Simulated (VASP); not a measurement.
# Li2Re (I4/mmm) in VASP: a series of runs

One crystal, Li2Re, is run at these levels: PBE; tasks: single point, relaxation of cell and atoms.

All numbers are computed with VASP 6.6.1; they aren't measurements. Logs are shortened: lines on timing, memory, paths and dates and some standing lists are left out, and cuts for length are marked.

## (1) The crystal as given

It takes space group I4/mmm (No. 139, tetragonal). Conventional cell: a = 2.539 Å, b = 2.539 Å, c = 14.042 Å, α = 90.00°, β = 90.00°, γ = 90.00°. Re (site symmetry 4/mmm) has 4 Re at 2.54 Å and 8 Li at 2.82 Å as nearest neighbours. Around Li (site symmetry 4mm) lie 4 Li at 2.54 Å and 4 Re at 2.82 Å.

The cell was built by a generator and needn't be a form met in nature.

## (2) Single point, PBE

Contents of INCAR:

```
PREC = Accurate
ENCUT = 520
EDIFF = 1E-7
ISMEAR = 0
SIGMA = 0.1
LREAL = False
LASPH = True
NELM = 80
ALGO = Normal
ISIF = 2
LWAVE = False
LCHARG = True
GGA = PE
LELF = True
LVHAR = True
NBANDS = 14
```

Contents of KPOINTS:

```
regular mesh
0
Gamma
  6 6 6
```

Contents of POSCAR:

```
Li2Re
1.0
    2.5387061056      0.0000000000      0.0000012570
    0.0000000000      2.5387061056      0.0000012570
    1.2693495765      1.2693495765      7.0210127532
Re Li
1 2
Direct
    0.0000000000      0.0000000000      0.0000000000
    0.6550622096      0.6550622096      0.6898755808
    0.3449377904      0.3449377904      0.3101244192
```

Potentials or basis: VASP PAW PBE potentials, release 64 (Re, Li_sv).

Started as:

```console
$ cat potpaw_PBE.64/Re/POTCAR potpaw_PBE.64/Li_sv/POTCAR > POTCAR
$ mpirun -np 1 vasp_std > vasp.out
```

OUTCAR:

```text
PREC = Accurate
   ENCUT = 520
   EDIFF = 1E-7
   ISMEAR = 0
   LREAL = False
   LASPH = True
   NELM = 80
   ISIF = 2
   GGA = PE

 ion  position               nearest neighbor table
   1  0.000  0.000  0.000-   2 2.82   3 2.82   2 2.82   3 2.82   3 2.82   2 2.82   3 2.82   2 2.82

   2  0.655  0.655  0.690-   1 2.82   1 2.82   1 2.82   1 2.82
   3  0.345  0.345  0.310-   1 2.82   1 2.82   1 2.82   1 2.82

  LATTYP: Found a body centered tetragonal cell.
 ALAT       =     2.5387061056
 C/A-ratio  =     5.5311731285

  Lattice vectors:

 A1 = (   1.2693565291,  -1.2693495765,  -7.0210114962)
 A2 = (  -1.2693495765,   1.2693565291,  -7.0210114962)
 A3 = (   1.2693495765,   1.2693495765,   7.0210127532)

Analysis of symmetry for initial positions (statically):
=====================================================================
 Subroutine PRICEL returns:
 Original cell was already a primitive cell.

 Routine SETGRP: Setting up the symmetry group for a
 body centered tetragonal supercell.

 Subroutine GETGRP returns: Found 16 space group operations
 (whereof 16 operations were pure point group operations)
 out of a pool of 16 trial point group operations.

The static configuration has the point symmetry D_4h.

Analysis of symmetry for dynamics (positions and initial velocities):
=====================================================================
 Subroutine PRICEL returns:
 Original cell was already a primitive cell.

 Routine SETGRP: Setting up the symmetry group for a
 body centered tetragonal supercell.

 Subroutine GETGRP returns: Found 16 space group operations
 (whereof 16 operations were pure point group operations)
 out of a pool of 16 trial point group operations.

The dynamic configuration has the point symmetry D_4h.

 Subroutine INISYM returns: Found 16 space group operations
 (whereof 16 operations are pure point group operations),
 and found     1 'primitive' translations

----------------------------------------------------------------------------------------

                                     Primitive cell

  volume of cell :      45.2506

  direct lattice vectors                    reciprocal lattice vectors
     2.538706106  0.000000000  0.000001257     0.393901479  0.000000035 -0.071214615
     0.000000000  2.538706106  0.000001257     0.000000035  0.393901479 -0.071214615
     1.269349577  1.269349577  7.021012753    -0.000000071 -0.000000071  0.142429620

  length of vectors
     2.538706106  2.538706106  7.246869447     0.400287267  0.400287267  0.142429620

  position of ions in fractional coordinates (direct lattice)
     0.000000000  0.000000000  0.000000000
     0.655062210  0.655062210  0.689875581
     0.344937790  0.344937790  0.310124419

  ion indices of the primitive-cell ions
   primitive index   ion index
                 1           1
                 2           2
                 3           3

----------------------------------------------------------------------------------------

 KPOINTS: regular mesh

Automatic generation of k-mesh.
 Grid dimensions read from file:
 generate k-points for:    6    6    6

 Generating k-lattice:

  Cartesian coordinates                     Fractional coordinates (reciprocal lattice)
     0.065650246  0.000000006 -0.011869103     0.166666667  0.000000000  0.000000000
     0.000000006  0.065650246 -0.011869103     0.000000000  0.166666667  0.000000000
    -0.000000012 -0.000000012  0.023738270     0.000000000  0.000000000  0.166666667

  Length of vectors
     0.066714545  0.066714545  0.023738270

  Shift w.r.t. Gamma in fractional coordinates (k-lattice)
     0.000000000  0.000000000  0.000000000

 Subroutine IBZKPT returns following result:
 ===========================================

 Found     30 irreducible k-points:

 Following reciprocal coordinates:
            Coordinates               Weight
  0.000000  0.000000  0.000000      1.000000
  0.166667  0.000000  0.000000      8.000000
  0.333333 -0.000000  0.000000      8.000000
  0.500000 -0.000000 -0.000000      4.000000
  0.166667  0.166667  0.000000      8.000000
  0.333333  0.166667 -0.000000     16.000000
[... 16 lines left out ...]
 -0.333333 -0.333333  0.166667      4.000000
 -0.166667 -0.333333  0.166667     16.000000
 [... further k-points ...]
   k-points           NKPTS =     30   k-points in BZ     NKDIM =     30   number of bands    NBANDS=     14
   number of dos      NEDOS =    301   number of ions     NIONS =      3
   total plane-waves  NPLWV =  21600
   dimension x,y,z NGX =    20 NGY =   20 NGZ =   54
   dimension x,y,z NGXF=    40 NGYF=   40 NGZF=  108
   ions per type =               1   2
   NGX,Y,Z   is equivalent  to a cutoff of  13.10, 13.10, 12.39 a.u.
   NGXF,Y,Z  is equivalent  to a cutoff of  26.19, 26.19, 24.78 a.u.
 SYSTEM =  unknown system
   PREC   = accura    normal or accurate (medium, high low for compatibility)
   ISTART =      0    job   : 0-new  1-cont  2-samecut
   ICHARG =      2    charge: 1-file 2-atom 10-const
   ISPIN  =      1    spin polarized calculation?
   LNONCOLLINEAR =      F non collinear calculations
   LSORBIT =      F    spin-orbit coupling
   LASPH  =      T    aspherical Exc in radial PAW
   ENCUT  =  520.0 eV  38.22 Ry    6.18 a.u.   4.72  4.72 13.47*2*pi/ulx,y,z
   NELM   =     80;   NELMIN=  2; NELMDL= -5     # of ELM steps
   EDIFF  = 0.1E-06   stopping-criterion for ELM
   LREAL  =      F    real-space projection
   EDIFFG = 0.1E-05   stopping-criterion for IOM
   NSW    =      0    number of steps for IOM
   IBRION =     -1    ionic relax: 0-MD 1-quasi-New 2-CG
   NFREE  =      0    steps in history (QN), initial steepest desc. (CG)
   ISIF   =      2    stress and relaxation
   ISYM   =      2    0-nonsym 1-usesym 2-fastsym
   POTIM  = 0.5000    time-step for ionic-motion
   TEBEG  =    0.0;   TEEND  =   0.0 temperature during run
   PSTRESS=    0.0 pullay stress
   NELECT =      13.0000    total number of electrons
   NUPDOWN=      -1.0000    fix difference up-down
   EMIN   =  10.00;   EMAX   =-10.00  energy-range for DOS
   EFERMI =   0.00;   METHOD = LEGACY
   ISMEAR =     0;   SIGMA  =   0.10  broadening in eV -4-tet -1-fermi 0-gaus
   EFERMI_NEDOS =   21; number of points for ismear=-14 and -15
   IALGO  =     38    algorithm
   IMIX   =      4    mixing-type and parameters
     AMIX     =   0.40;   BMIX     =  1.00
     AMIX_MAG =   1.60;   BMIX_MAG =  1.00
  volume/ion in A,a.u.               =      15.08       101.79
  Fermi-wavevector in a.u.,A,eV,Ry     =   1.080226  2.041330 15.876464  1.166887
  Thomas-Fermi vector in A             =   2.216211
   LORBIT       =      0    0 simple, 1 ext, 2 COOP (PROOUT), +10 PAW based schemes
   GGA     = PE    functional components
   LHFCALC =     F    Hartree Fock is set to
   AEXX    =    0.0000 exact exchange contribution
   IVDW    =     0    specifies the selected vdW correction
   LEPSILON=     F    determine dielectric tensor
   LRPA    =     F    only Hartree local field effects (RPA)
 non-spin polarized calculation
 Gauss-broadening in eV      SIGMA  =   0.10
  energy-cutoff  :      520.00
  volume of cell :       45.25
 maximum number of plane-waves:      1238
   NGX =  9   NGY =  9   NGZ = 27

 number of electron      13.0000007 magnetization

 Free energy of the ion-electron system (eV)
  ---------------------------------------------------
  ext. energy  EPLUGINS =         0.00000000
  ---------------------------------------------------
  free energy    TOTEN  =       -15.57347780 eV

  energy without entropy =      -15.56364108  energy(sigma->0) =      -15.56855944

 E-fermi :   3.2279     XC(G=0):  -9.7511

 val. band max:        3.2193426678   @ k =   0.0000   0.0000   0.5000
 cond. band min:       3.3863336138   @ k =   0.3333  -0.0000   0.0000
 fundamental gap:      0.1669909460
 Fermi energy:         3.2278870017

 k-point     1 :       0.0000    0.0000    0.0000
  band No.  band energies     occupation
      1     -42.2361      2.00000
      2     -42.2283      2.00000
      3      -4.5711      2.00000
      4      -1.9044      2.00000
      5      -0.3175      2.00000
      6       1.7160      2.00000
      7       2.0024      2.00000
      8       5.2658      0.00000
      9       5.2658      0.00000
     10       7.1734      0.00000
     11       9.4842      0.00000
     12      13.9759      0.00000
     13      18.3749      0.00000
     14      18.3749      0.00000

 k-point     2 :       0.1667    0.0000    0.0000
  band No.  band energies     occupation
      1     -42.2242      2.00000
      2     -42.2176      2.00000
      3      -3.6533      2.00000
      4      -1.0185      2.00000
      5       0.1640      2.00000
      6       1.1211      2.00000
      7       2.5194      2.00000
      8       4.7176      0.00000
      9       5.4315      0.00000
     10       6.0079      0.00000
     11      10.4123      0.00000
     12      13.9876      0.00000
     13      14.4963      0.00000
     14      15.0095      0.00000

 k-point     3 :       0.3333   -0.0000    0.0000
  band No.  band energies     occupation
      1     -42.1999      2.00000
      2     -42.1963      2.00000
      3      -2.2035      2.00000
      4      -0.2070      2.00000
      5       0.6298      2.00000
      6       2.3325      2.00000
      7       3.3863      0.02504
      8       4.2045      0.00000
      9       5.2122      0.00000
     10       5.7813      0.00000
     11      10.2016      0.00000
     12      11.5976      0.00000
     13      12.2522      0.00000
     14      14.5614      0.00000
[... 324 lines left out ...]
 k-point    23 :      -0.3333   -0.3333    0.1667
  band No.  band energies     occupation
      1     -42.1670      2.00000
      2     -42.1652      2.00000
      3      -1.3122      2.00000
      4       0.4707      2.00000
      5       1.5839      2.00000
      6       2.4189      2.00000
      7       4.1968      0.00000
      8       4.8406      0.00000
      9       5.0654      0.00000
     10       9.3314      0.00000
     11      10.6466      0.00000
     12      10.7655      0.00000
     13      12.3488      0.00000
     14      14.2805      0.00000

 k-point    24 :      -0.1667   -0.3333    0.1667
  band No.  band energies     occupation
      1     -42.1890      2.00000
      2     -42.1858      2.00000
      3      -0.9629      2.00000
      4       0.0445      2.00000
      5       1.2278      2.00000
      6       1.7368      2.00000
      7       2.7568      2.00000
      8       4.0925      0.00000
      9       4.3612      0.00000
     10       8.1657      0.00000
     11       9.3307      0.00000
     12      11.0889      0.00000
     13      13.0864      0.00000
     14      13.9287      0.00000

 [... further k-points ...]

------------------------ aborting loop because EDIFF is reached ----------------------------------------

  FORCE on cell =-STRESS in cart. coord.  units (eV):
  Direction    XX          YY          ZZ          XY          YZ          ZX
  --------------------------------------------------------------------------------------
  -------------------------------------------------------------------------------------
  Total       -0.2024379     -0.2024379      0.0020202      0.0000000     -0.0000001     -0.0000001
  in kB       -7.1676676     -7.1676676      0.0715291      0.0000000     -0.0000036     -0.0000036
  external PRESSURE =      -4.7546020 kB  Pullay stress =       0.0000000 kB

 VOLUME and BASIS-vectors are now :
 -----------------------------------------------------------------------------
  energy-cutoff  :      520.00
  volume of cell :       45.25
      direct lattice vectors                 reciprocal lattice vectors
     2.538706106  0.000000000  0.000001257     0.393901479  0.000000035 -0.071214615
     0.000000000  2.538706106  0.000001257     0.000000035  0.393901479 -0.071214615
     1.269349577  1.269349577  7.021012753    -0.000000071 -0.000000071  0.142429620

 POSITION                                       TOTAL-FORCE (eV/Angst)
 -----------------------------------------------------------------------------------
      0.00000      0.00000      0.00000         0.000000      0.000000     -0.000000
      2.53870      2.53870      4.84363         0.000000      0.000000     -0.004430
      1.26935      1.26935      2.17739        -0.000000     -0.000000      0.004430
 -----------------------------------------------------------------------------------
    total drift:                               -0.000000      0.000000      0.000000

  FREE ENERGIE OF THE ION-ELECTRON SYSTEM (eV)
  ---------------------------------------------------
  free  energy   TOTEN  =       -15.5734777965 eV

  energy  without entropy=      -15.5636410790  energy(sigma->0) =      -15.56855944
```

Wall time 10 s (1 thread of Intel Xeon 6975P-C (Granite Rapids), shared host); peak memory 0.16 GiB.

What came out:

```
Free energy            : -15.5735 eV
Largest force          : 0.004 eV/Å
Band gap on the k mesh : none (metal or under the smearing width)
```

Forces on the atoms (eV/Å):
```
Re   0.000  0.000  0.000
Li   0.000  0.000 -0.004
Li   0.000  0.000  0.004
```

Caveat: the k mesh is coarse (spacing up to 0.42 Å⁻¹), so the values aren't converged; the cutoff is under 1.25 times the usual one of these potentials, so pressure, stress and relaxed cells hold a basis-set (Pulay) error. Spin-orbit coupling is left out, which matters for the levels of Re.

## (3) Relaxation of cell and atoms, PBE

This run uses another cell than the first one, of 19.07 Å³/atom, 1.264 times its volume.

Contents of INCAR:

```
SYSTEM = Li2Re
ALGO = Normal
EDIFF = 1E-7
EDIFFG = -0.05
ENCUT = 600
GGA = PE
IBRION = 2
ISIF = 3
ISMEAR = 0
LASPH = .True.
LCHARG = .False.
LREAL = .False.
LWAVE = .False.
NELM = 100
NSW = 100
PREC = Accurate
SIGMA = 0.1
```

Contents of KPOINTS:

```
k-points
0
Gamma
  6 6 6
  0 0 0
```

Contents of POSCAR:

```
Li2Re
1.0
    3.3661300000      0.0000000000      0.0000000000
    0.0000000000      3.3661300000      0.0000000000
    1.6830600000      1.6830600000      5.0491900000
Re Li
1 2
Direct
    0.0000000000      0.0000000000      0.0000000000
    0.6666666700      0.6666666700      0.6666666700
    0.3333333300      0.3333333300      0.3333333300
```

Potentials or basis: VASP PAW PBE potentials, release 64 (Re, Li_sv).

Started as:

```console
$ cat potpaw_PBE.64/Re/POTCAR potpaw_PBE.64/Li_sv/POTCAR > POTCAR
$ mpirun -np 1 vasp_std > vasp.out
```

Wall time 2.5 min (1 thread of Intel Xeon 6975P-C (Granite Rapids), shared host); peak memory 0.21 GiB.

It converged, with:

| Quantity | Value |
| --- | --- |
| Free energy | -15.5004 eV |
| Relaxed volume | 14.46 Å³/atom |
| Relaxed cell | a = 2.542 Å, b = 2.542 Å, c = 6.952 Å, α = 79.47°, β = 79.47°, γ = 90.00° |
| Space group after relaxing (to 0.05 Å) | I4/mmm (No. 139) |
| Energy gained by relaxing | 892.6 meV/atom |
| Ionic steps | 19 |
| Pressure after relaxing | 0.0 GPa |
| Largest force after relaxing | 0.007 eV/Å |
| Band gap on the k mesh | none (metal or under the smearing width) |

Forces in eV/Å, atoms in the order of the input:
```
Re   0.000  0.000  0.000
Li   0.000  0.000 -0.007
Li   0.000  0.000  0.007
```

Stress tensor (GPa, compression positive):
```
 0.15  0.00  0.00
 0.00  0.15  0.00
 0.00  0.00 -0.45
```

The path:
```csv
step,energy change (eV),largest force (eV/Å),pressure (GPa),volume (Å³)
1,0.0000,0.0907,-15.31,57.21
2,-1.4672,0.5949,-8.25,43.30
3,-1.7272,1.0776,1.76,38.35
4,-1.7359,1.2082,4.88,37.32
5,-2.1476,0.5675,7.87,36.13
6,-2.2135,0.0948,12.89,35.11
7,-2.3378,1.0045,-4.20,40.86
8,-2.3650,0.7748,0.04,38.98
9,-2.4397,0.6290,-0.45,39.76
10,-2.6068,0.1878,-1.23,42.05
11,-2.5623,0.4768,-1.43,46.46
12,-2.6549,0.2147,-1.26,43.98
13,-2.6173,0.2333,4.34,42.99
14,-2.6671,0.2157,0.43,43.66
15,-2.6722,0.0658,-1.18,44.18
16,-2.6722,0.0808,-1.00,44.13
17,-2.6758,0.0442,0.09,43.55
18,-2.6759,0.0402,0.18,43.49
19,-2.6779,0.0072,-0.05,43.38
```

Final structure:
```yaml
crystal:
  lattice:
    - [2.54158, 0.00000, 0.00000]
    - [0.00000, 2.54158, 0.00000]
    - [1.27079, 1.27079, 6.71546]
  atoms:
    - { symbol: Re, position: [0.00000, 0.00000, 0.00000] }
    - { symbol: Li, position: [0.65817, 0.65817, 0.68366] }
    - { symbol: Li, position: [0.34183, 0.34183, 0.31634] }
```

Levels at points of the mesh, in eV from the Fermi level:
```tsv
k point	band 4	band 5	band 6	band 7	band 8	band 9
(0.00, 0.00, 0.00)	-5.10	-3.56	-1.30	-1.02	2.03	2.03
(0.50, 0.00, 0.00)	-4.06	-1.78	0.24	0.39	0.44	2.74
(0.50, 0.50, 0.00)	-2.58	-2.56	0.78	3.84	4.85	5.64
(0.00, 0.00, 0.50)	-5.10	-2.99	-2.84	0.29	2.03	2.03
```

Caveat: the cutoff is under 1.25 times the usual one of these potentials, so pressure, stress and relaxed cells hold a basis-set (Pulay) error; the volume moved by over 15 % at a fixed basis, so the end points are rough; the relaxation stopped at a loose force limit of 0.05 eV/Å, so its end isn't a converged minimum. The run has no spin-orbit coupling, so splittings on Re are missing.
